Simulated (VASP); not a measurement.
Computed with PBE GGA, VASP's PBE PAW potentials (set 64) (plane waves; VASP).

The input files of a VASP run:

### KPOINTS
```
Automatic
0
gamma
 11 11 11
0 0 0
```

### INCAR
```
ISPIN  =  2
LREAL  =  .False.
LCHARG  =  .False.
LORBIT  =  10
NUPDOWN  =  1
PREC  =  Accurate
GGA  =  PE   ! PBE
MAGMOM  =  1.5 -1.5
ENCUT  =  400   ! plane-wave cut-off (eV)
LASPH  =  .True.
ISIF  =  2
NELM  =  100   ! most electronic steps
ISMEAR  =  1
SIGMA  =  0.1   ! width (eV)
SYSTEM  =  Cr
ALGO  =  Normal   ! blocked Davidson
EDIFF  =  1E-6   ! SCF stop (eV)
LMAXMIX  =  4   ! l cut-off of mixed one-centre charges
LWAVE  =  .False.
```

**POSCAR**
```
Cr
2.93760
  1.0000000000   0.0000000000   0.0000000000
  0.0000000000   1.0000000000   0.0000000000
  0.0000000000   0.0000000000   1.0000000000
Cr
2
Cart
  0.0000000000   0.0000000000   0.0000000000
  0.5000000000   0.5000000000   0.5000000000
```

POTCAR, in this order: Cr_pv (PBE.64 set). Program: vasp_std.

What VASP printed:

OUTCAR:
```
 ion  position               nearest neighbor table
   1  0.000  0.000  0.000-   2 2.54   2 2.54   2 2.54   2 2.54   2 2.54   2 2.54   2 2.54   2 2.54
  LATTYP: Found a simple cubic cell.
 ALAT       =     2.9376000000
 Subroutine PRICEL returns following result:
  LATTYP: Found a body centered cubic cell.
 ALAT       =     2.9376000000
 Subroutine GETGRP returns: Found 48 space group operations
The static configuration has the point symmetry O_h .
The dynamic configuration has the point symmetry O_h .
The overall configuration has the point symmetry O_h .
 Subroutine INISYM returns: Found 48 space group operations
 Subroutine IBZKPT returns following result:
 Found     56 irreducible k-points:

 Following reciprocal coordinates:
            Coordinates               Weight
  0.000000  0.000000  0.000000      1.000000
  0.090909  0.000000  0.000000      6.000000
  0.181818  0.000000  0.000000      6.000000
  0.272727  0.000000  0.000000      6.000000
  0.363636  0.000000  0.000000      6.000000
  0.454545  0.000000  0.000000      6.000000
  0.090909  0.090909  0.000000     12.000000
  0.181818  0.090909  0.000000     24.000000
  0.272727  0.090909  0.000000     24.000000
  0.363636  0.090909  0.000000     24.000000
  0.454545  0.090909  0.000000     24.000000
  0.181818  0.181818  0.000000     12.000000
  0.272727  0.181818  0.000000     24.000000
  0.363636  0.181818  0.000000     24.000000
  0.454545  0.181818  0.000000     24.000000
  0.272727  0.272727  0.000000     12.000000
  0.363636  0.272727  0.000000     24.000000
  0.454545  0.272727  0.000000     24.000000
  0.363636  0.363636  0.000000     12.000000
  0.454545  0.363636  0.000000     24.000000
  0.454545  0.454545  0.000000     12.000000
  0.090909  0.090909  0.090909      8.000000
  0.181818  0.090909  0.090909     24.000000
  0.272727  0.090909  0.090909     24.000000
  0.363636  0.090909  0.090909     24.000000
  0.454545  0.090909  0.090909     24.000000
  0.181818  0.181818  0.090909     24.000000
  0.272727  0.181818  0.090909     48.000000
  0.363636  0.181818  0.090909     48.000000
  0.454545  0.181818  0.090909     48.000000
  0.272727  0.272727  0.090909     24.000000
  0.363636  0.272727  0.090909     48.000000
  0.454545  0.272727  0.090909     48.000000
  0.363636  0.363636  0.090909     24.000000
  0.454545  0.363636  0.090909     48.000000
  0.454545  0.454545  0.090909     24.000000
  0.181818  0.181818  0.181818      8.000000
  0.272727  0.181818  0.181818     24.000000
  0.363636  0.181818  0.181818     24.000000
  0.454545  0.181818  0.181818     24.000000
   k-points           NKPTS =     56   k-points in BZ     NKDIM =     56   number of bands    NBANDS=     16
   number of dos      NEDOS =    301   number of ions     NIONS =      2
   total plane-waves  NPLWV =   8000
   dimension x,y,z NGX =    20 NGY =   20 NGZ =   20
   dimension x,y,z NGXF=    40 NGYF=   40 NGZF=   40
   ions per type =               2
   PREC   = accura    normal or accurate (medium, high low for compatibility)
   ISTART =      0    job   : 0-new  1-cont  2-samecut
   ICHARG =      2    charge: 1-file 2-atom 10-const
   ISPIN  =      2    spin polarized calculation?
   LNONCOLLINEAR =      F non collinear calculations
   LSORBIT =      F    spin-orbit coupling
   INIWAV =      1    electr: 0-lowe 1-rand  2-diag
   ENCUT  =  400.0 eV  29.40 Ry    5.42 a.u.   4.79  4.79  4.79*2*pi/ulx,y,z
   NELM   =    100;   NELMIN=  2; NELMDL= -5     # of ELM steps
   EDIFF  = 0.1E-05   stopping-criterion for ELM
   LREAL  =      F    real-space projection
   NLSPLINE    = F    spline interpolate recip. space projectors
...
```

### OSZICAR
```
       N       E                     dE             d eps       ncg     rms          rms(c)
DAV:   1     0.201874380267E+03    0.20187E+03   -0.12574E+04  3624   0.151E+03
DAV:   2    -0.140787503827E+02   -0.21595E+03   -0.21450E+03  3744   0.453E+02
DAV:   3    -0.215827144594E+02   -0.75040E+01   -0.73653E+01  4808   0.946E+01
DAV:   4    -0.216801259427E+02   -0.97411E-01   -0.97393E-01  4168   0.113E+01
DAV:   5    -0.216823207962E+02   -0.21949E-02   -0.21948E-02  5064   0.128E+00    0.174E+01
DAV:   6    -0.185426786026E+02    0.31396E+01   -0.21989E+01  4048   0.541E+01    0.470E+00
DAV:   7    -0.185569494233E+02   -0.14271E-01   -0.39620E-01  3864   0.785E+00    0.258E+00
DAV:   8    -0.185554671046E+02    0.14823E-02   -0.16908E-02  5248   0.173E+00    0.109E+00
DAV:   9    -0.185511021455E+02    0.43650E-02   -0.22360E-02  4672   0.149E+00    0.192E-01
DAV:  10    -0.185520821516E+02   -0.98001E-03   -0.44288E-03  4288   0.404E-01    0.177E-01
DAV:  11    -0.185524698810E+02   -0.38773E-03   -0.27210E-03  4928   0.352E-01    0.145E-01
DAV:  12    -0.185530017399E+02   -0.53186E-03   -0.74957E-03  4680   0.551E-01    0.113E-01
DAV:  13    -0.185534461974E+02   -0.44446E-03   -0.79136E-03  4640   0.562E-01    0.945E-02
DAV:  14    -0.185540186739E+02   -0.57248E-03   -0.32246E-02  4680   0.117E+00    0.557E-02
DAV:  15    -0.185543467291E+02   -0.32806E-03   -0.40057E-02  4688   0.134E+00    0.432E-02
DAV:  16    -0.185545775417E+02   -0.23081E-03   -0.53308E-03  4496   0.491E-01    0.350E-02
DAV:  17    -0.185545764454E+02    0.10963E-05   -0.16446E-03  4656   0.383E-01    0.404E-02
DAV:  18    -0.185539899794E+02    0.58647E-03   -0.49414E-02  4720   0.164E+00    0.846E-02
DAV:  19    -0.185542115813E+02   -0.22160E-03   -0.77954E-04  4208   0.297E-01    0.637E-02
DAV:  20    -0.185539221437E+02    0.28944E-03   -0.78987E-03  4768   0.626E-01    0.848E-02
DAV:  21    -0.185541612970E+02   -0.23915E-03   -0.60718E-03  4784   0.574E-01    0.685E-02
DAV:  22    -0.185544029421E+02   -0.24165E-03   -0.44135E-02  4720   0.145E+00    0.432E-02
DAV:  23    -0.185545996644E+02   -0.19672E-03   -0.48198E-03  4544   0.485E-01    0.305E-02
DAV:  24    -0.185546572259E+02   -0.57561E-04   -0.51558E-04  4512   0.150E-01    0.288E-02
DAV:  25    -0.185546656339E+02   -0.84079E-05   -0.11624E-05  3856   0.417E-02    0.290E-02
DAV:  26    -0.185546588798E+02    0.67541E-05   -0.63767E-05  4752   0.615E-02    0.300E-02
DAV:  27    -0.185546608020E+02   -0.19223E-05   -0.11874E-05  3632   0.321E-02    0.315E-02
DAV:  28    -0.185546923720E+02   -0.31570E-04   -0.16468E-03  4736   0.295E-01    0.200E-02
DAV:  29    -0.185547103899E+02   -0.18018E-04   -0.33663E-04  4656   0.130E-01    0.168E-02
DAV:  30    -0.185547266981E+02   -0.16308E-04   -0.51678E-04  4624   0.159E-01    0.140E-02
DAV:  31    -0.185547466692E+02   -0.19971E-04   -0.13534E-03  4720   0.266E-01    0.128E-02
DAV:  32    -0.185547601933E+02   -0.13524E-04   -0.27847E-04  4592   0.118E-01    0.121E-02
DAV:  33    -0.185547730020E+02   -0.12809E-04   -0.70104E-04  4720   0.189E-01    0.110E-02
DAV:  34    -0.185547844625E+02   -0.11461E-04   -0.63216E-04  4720   0.187E-01    0.108E-02
DAV:  35    -0.185547886206E+02   -0.41581E-05   -0.15054E-05  3624   0.438E-02    0.906E-03
DAV:  36    -0.185547926945E+02   -0.40739E-05   -0.97053E-05  4832   0.767E-02    0.887E-03
DAV:  37    -0.185548030286E+02   -0.10334E-04   -0.16672E-03  4800   0.322E-01    0.113E-02
DAV:  38    -0.185548102477E+02   -0.72191E-05   -0.52088E-05  4384   0.605E-02    0.892E-03
DAV:  39    -0.185548142619E+02   -0.40142E-05   -0.46975E-03  4816   0.545E-01    0.162E-02
DAV:  40    -0.185548307176E+02   -0.16456E-04   -0.35073E-04  4560   0.150E-01    0.134E-02
DAV:  41    -0.185548350759E+02   -0.43583E-05   -0.98171E-05  4656   0.702E-02    0.126E-02
DAV:  42    -0.185548357560E+02   -0.68010E-06   -0.32673E-06  2864   0.289E-02
   1 F= -.18554836E+02 E0= -.18555005E+02  d E =0.508920E-03  mag=     0.0000
```

OUTCAR:
```
------------------------ aborting loop because EDIFF is reached ----------------------------------------
  FORCE on cell =-STRESS in cart. coord.  units (eV):
  Direction    XX          YY          ZZ          XY          YZ          ZX
  --------------------------------------------------------------------------------------
  Total       -3.0481638     -3.0481638     -3.0481638      0.0000000      0.0000000      0.0000000
  in kB     -192.6508368   -192.6508368   -192.6508368      0.0000000      0.0000000      0.0000000
  external PRESSURE =    -192.6508368 kB  Pullay stress =       0.0000000 kB
  volume of cell :       25.35
      direct lattice vectors                 reciprocal lattice vectors
     2.937600000  0.000000000  0.000000000     0.340413943  0.000000000  0.000000000
     0.000000000  2.937600000  0.000000000     0.000000000  0.340413943  0.000000000
     0.000000000  0.000000000  2.937600000     0.000000000  0.000000000  0.340413943
 POSITION                                       TOTAL-FORCE (eV/Angst)
 -----------------------------------------------------------------------------------
      0.00000      0.00000      0.00000        -0.000000     -0.000000     -0.000000
      1.46880      1.46880      1.46880         0.000000      0.000000      0.000000
 -----------------------------------------------------------------------------------
    total drift:                               -0.000000      0.000000      0.000000
  FREE ENERGIE OF THE ION-ELECTRON SYSTEM (eV)
  ---------------------------------------------------
  free  energy   TOTEN  =       -18.5548357560 eV

  energy  without entropy=      -18.5553446764  energy(sigma->0) =      -18.55500540

 total charge

# of ion       s       p       d       tot
------------------------------------------
    1        0.406   6.339   4.133  10.878
    2        0.406   6.339   4.133  10.878
--------------------------------------------------
tot          0.812  12.678   8.265  21.755

 magnetization (x)

# of ion       s       p       d       tot
------------------------------------------
    1        0.001   0.001   0.063   0.064
    2       -0.001  -0.001  -0.063  -0.064
--------------------------------------------------
tot          0.000   0.000   0.000   0.000
```
(Selected blocks of OUTCAR.)

The crystal is bcc Cr, started in antiferromagnetic order with moments of ±1.5 μB. The order almost vanished during the run: the site moments ended at only ±0.064 μB, and the printed total moment is 0 although NUPDOWN = 1 asks for 1. The energy and pressure are therefore not those of the antiferromagnetic ground state. The cell was not relaxed at this level. The run is one of a series of settings (NUPDOWN = 1 against the base run), some of them coarse on purpose.
